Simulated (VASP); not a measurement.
Consider the following.

```
Sn
1.0
    0.00000     3.36979     3.36979
    3.36979     0.00000     3.36979
    3.36979     3.36979     0.00000
Sn
2
Direct
  0.00000   0.00000   0.00000
  0.25000   0.25000   0.25000
```

Method: vdW-DF2, VASP's PBE PAW potentials (set 64) (plane waves; VASP 6.6.1). Settings: 520 eV cut-off, 9×9×9 Γ-centred mesh, first-order Methfessel-Paxton smearing of 0.10 eV, potentials Sn_d.

Q: Give the stress tensor in GPa (positive for a compressed cell).

A: 
```
1.87  0.00  0.00
0.00  1.87  0.00
0.00  0.00  1.87
```
The pressure is its mean diagonal, 1.87 GPa.

The compound is Sn in the diamond structure, grey tin, stable below 13 °C. This cell is one point of a volume scan, at 0.94 of the reference volume.
